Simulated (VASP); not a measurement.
Input:

```yaml
crystal:
  lattice:
    - [1.59122, -2.75608, 0.00000]
    - [1.59122, 2.75608, 0.00000]
    - [0.00000, 0.00000, 5.18010]
  atoms:
    - { symbol: Ga, position: [0.66667, 0.33333, 0.50003] }
    - { symbol: Ga, position: [0.33333, 0.66667, 0.00003] }
    - { symbol: N, position: [0.66667, 0.33333, 0.87697] }
    - { symbol: N, position: [0.33333, 0.66667, 0.37697] }
```

Calculation: PBEsol GGA, VASP's PBE PAW potentials (set 64) (plane waves; VASP). Numerical set-up: 600 eV cut-off, 12×12×6 Γ-centred mesh, Gaussian smearing of 0.050 eV, potentials Ga_d N.

Each row applies one change to this cell, which was relaxed at other settings and keeps the small stress of the first row; at a fixed cut-off the stress holds a Pulay part, so it need not integrate to ΔE exactly. Stress is in GPa, positive when the cell is compressed; gaps are those on the k-mesh, and 0.00 means metallic.

| change | ΔE (meV/atom) | σxx | σyy | σzz | largest shear component, with its sign (GPa) | gap (eV) |
|---|---|---|---|---|---|---|
| none | 0.0 | -0.25 | -0.25 | -0.01 | 0.00 | 1.91 |
| shear strain γ_yz = +0.5 % with the ions relaxed | 0.1 | -0.27 | -0.27 | 0.05 | -0.46 | 1.90 |
| shear strain γ_yz = -0.5 % with the ions relaxed | 0.1 | -0.27 | -0.27 | 0.05 | 0.46 | 1.90 |
| shear strain γ_yz = +1.0 % with the ions relaxed | 0.3 | -0.26 | -0.28 | 0.06 | -0.92 | 1.89 |
| shear strain γ_yz = -1.0 % with the ions relaxed | 0.3 | -0.26 | -0.28 | 0.06 | 0.92 | 1.89 |
| shear strain γ_yz = +1.5 % with the ions relaxed | 0.7 | -0.25 | -0.30 | 0.07 | -1.38 | 1.88 |
| shear strain γ_yz = -1.5 % with the ions relaxed | 0.7 | -0.25 | -0.30 | 0.07 | 1.38 | 1.88 |
| shear strain γ_yz = +2.0 % with the ions relaxed | 1.3 | -0.24 | -0.32 | 0.08 | -1.85 | 1.86 |
| shear strain γ_yz = -2.0 % with the ions relaxed | 1.3 | -0.24 | -0.32 | 0.08 | 1.85 | 1.86 |
| shear strain γ_yz = +2.5 % with the ions relaxed | 2.0 | -0.24 | -0.33 | 0.10 | -2.31 | 1.85 |
| shear strain γ_yz = -2.5 % with the ions relaxed | 2.0 | -0.24 | -0.33 | 0.10 | 2.31 | 1.85 |
| shear strain γ_yz = +3.0 % with the ions relaxed | 2.9 | -0.24 | -0.36 | 0.12 | -2.77 | 1.83 |
| shear strain γ_yz = -3.0 % with the ions relaxed | 2.9 | -0.24 | -0.36 | 0.12 | 2.77 | 1.83 |

Failed runs are left out, and for metals the shear rows, which the mesh's noise covers.

The compound is GaN in the wurtzite structure.
